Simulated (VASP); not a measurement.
OSZICAR of a VASP run on CaF2 (fluorite):

**OSZICAR**
```
       N       E                     dE             d eps       ncg     rms          rms(c)
DAV:   1     0.220729499786E+03    0.22073E+03   -0.13619E+04   512   0.151E+03
DAV:   2    -0.159394073072E+02   -0.23667E+03   -0.23226E+03   664   0.410E+02
DAV:   3    -0.271575213631E+02   -0.11218E+02   -0.11198E+02   656   0.104E+02
DAV:   4    -0.277511325323E+02   -0.59361E+00   -0.59301E+00   792   0.167E+01
DAV:   5    -0.277536859097E+02   -0.25534E-02   -0.25534E-02   656   0.125E+00    0.960E+00
DAV:   6    -0.191473750998E+02    0.86063E+01   -0.14359E+02   520   0.142E+02    0.116E+01
DAV:   7    -0.207641048004E+02   -0.16167E+01   -0.33781E+00   784   0.181E+01    0.899E+00
DAV:   8    -0.202289050633E+02    0.53520E+00   -0.30193E+00   640   0.146E+01    0.383E+00
DAV:   9    -0.206009394995E+02   -0.37203E+00   -0.29083E+00   664   0.181E+01    0.109E+00
DAV:  10    -0.207360555692E+02   -0.13512E+00   -0.67011E-01   512   0.110E+01    0.445E-01
DAV:  11    -0.208945015779E+02   -0.15845E+00   -0.24705E-01   768   0.612E+00    0.511E-01
DAV:  12    -0.209012875185E+02   -0.67859E-02   -0.13120E-01   680   0.325E+00    0.603E-01
DAV:  13    -0.209018042744E+02   -0.51676E-03   -0.10124E-02   696   0.981E-01    0.339E-01
DAV:  14    -0.209025090665E+02   -0.70479E-03   -0.20155E-02   576   0.120E+00    0.831E-02
DAV:  15    -0.209025346123E+02   -0.25546E-04   -0.10274E-03   576   0.420E-01    0.446E-02
DAV:  16    -0.209032120983E+02   -0.67749E-03   -0.17384E-04   600   0.208E-01    0.388E-02
DAV:  17    -0.209032411295E+02   -0.29031E-04   -0.14582E-04   552   0.113E-01    0.617E-03
DAV:  18    -0.209032540114E+02   -0.12882E-04   -0.18705E-05   792   0.350E-02    0.496E-03
DAV:  19    -0.209032541012E+02   -0.89725E-07   -0.42327E-06   552   0.187E-02
   1 F= -.20903254E+02 E0= -.20903254E+02  d E =-.209033E+02
```

**Question.** Which electronic solver shows in the log?

**Answer.** It is blocked Davidson (ALGO = Normal, or the opening steps of other solvers). The INCAR had ALGO = Normal.

**Question.** Can the final energy be trusted as converged?

**Answer.** The calculation finished and met its thresholds. It stopped with EDIFF = 1E-6, NELM = 100, NSW = 60 and EDIFFG = -0.02 after 1 ionic step (revTPSS meta-GGA, plane waves, VASP's PBE PAW potentials (set 64)).

The compound is CaF2 in the fluorite structure. It was relaxed first. The start is the result of an earlier pass.
